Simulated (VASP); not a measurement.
Computed with PBEsol GGA, VASP's PBE PAW potentials (set 64) (plane waves; VASP 6.6.1).

Input for VASP

### POSCAR
```
TiN
1.0
  0.0000000000   2.1031677039   2.1031677039
  2.1031677039   0.0000000000   2.1031677039
  2.1031677039   2.1031677039   0.0000000000
Ti N
1 1
Cart
  0.0000000000   0.0000000000   0.0000000000
  2.1031677039   2.1031677039   2.1031677039
```

### INCAR
```
SYSTEM = TiN
PREC = Accurate
ENCUT = 520
EDIFF = 1E-6
NELM = 100
ALGO = Normal
LREAL = .FALSE.
LASPH = .TRUE.
ISMEAR = 1
SIGMA = 0.1
GGA = PS
LMAXMIX = 4
LWAVE = .FALSE.
LCHARG = .FALSE.
IBRION = 2
ISIF = 3
NSW = 60
EDIFFG = -0.01
```

**KPOINTS**
```
Automatic mesh
0
Gamma
13 13 13
0 0 0
```

POTCAR, in this order: Ti_sv N (PBE.64 set). Program: vasp_std.

Problem. Estimate the energy per atom (σ→0), band gap (on the k-mesh).

Solution. 
```
Item                                                         Value
------------------------  ----------------------------------------
energy per atom (σ→0)                              -10.391 eV/atom
band gap (on the k-mesh)  none (metal, semimetal or under 0.01 eV)
```

### OSZICAR
```
...
DAV:   8    -0.208860381243E+02   -0.69900E-01   -0.10955E+00  2168   0.151E+01    0.436E+00
DAV:   9    -0.207861671162E+02    0.99871E-01   -0.26651E-01  2140   0.818E+00    0.103E+00
DAV:  10    -0.207851714413E+02    0.99567E-03   -0.85045E-02  2180   0.434E+00    0.769E-01
DAV:  11    -0.207820806619E+02    0.30908E-02   -0.13278E-02  2128   0.171E+00    0.113E-01
DAV:  12    -0.207820250914E+02    0.55571E-04   -0.95356E-04  3072   0.464E-01    0.406E-02
DAV:  13    -0.207820222959E+02    0.27955E-05   -0.10959E-04  2500   0.155E-01    0.922E-03
DAV:  14    -0.207820223874E+02   -0.91499E-07   -0.37380E-06  2132   0.224E-02
   1 F= -.20782022E+02 E0= -.20781763E+02  d E =-.207820E+02
```

The compound is TiN in the rock salt structure. It was relaxed first. The start is the result of an earlier pass. The electron count is odd and the run is not spin-polarised, which forces a metal.
